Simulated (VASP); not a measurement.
Input of a VASP 6.6.1 run:

Contents of INCAR:

```
SYSTEM = TcS2
PREC = Accurate
ENCUT = 520
EDIFF = 1E-6
ISMEAR = 0
SIGMA = 0.05
LREAL = .False.
LASPH = .True.
NELM = 80
ALGO = Normal
ISIF = 2
LWAVE = .False.
LCHARG = .False.
ISPIN = 2
MAGMOM = 0.5 0 0
LORBIT = 11
NUPDOWN = 1
LMAXMIX = 4
LDAU = .True.
LDAUTYPE = 2
LDAUL = 2 -1
LDAUU = 7 0
LDAUJ = 0 0
LDAUPRINT = 1
NBANDS = 24
```

Contents of KPOINTS:

```
regular mesh
0
Gamma
  6 6 6
  0 0 0
```

The input POSCAR:

```
TcS2
1.0
    1.8329162900      1.0582347200      5.5415962700
   -1.8329162900      1.0582347200      5.5415962700
    0.0000000000     -2.1164694300      5.5415962700
Tc S
1 2
Direct
    0.0000000000      0.0000000000      0.0000000000
    0.2520000000      0.2520000000      0.2520000000
    0.7480000000      0.7480000000      0.7480000000
```

Potentials or basis: VASP PAW LDA potentials, release 64 (Tc_pv, S).

The run is started by

```console
$ cat potpaw_LDA.64/Tc_pv/POTCAR potpaw_LDA.64/S/POTCAR > POTCAR
$ mpirun -np 1 vasp_std > vasp.out
```

(1) Predict the pressure.

(2) Predict the largest force.

Answers

(1) -9.5 GPa.

(2) 0.722 eV/Å.

Caveat: the total moment is fixed, so each spin has its own Fermi level.

The LDA+U single point behind this (3 atoms in its input) took 4.4 min of wall time on one MPI rank of Intel Xeon Platinum 8375C (Ice Lake). The host was shared with other jobs.
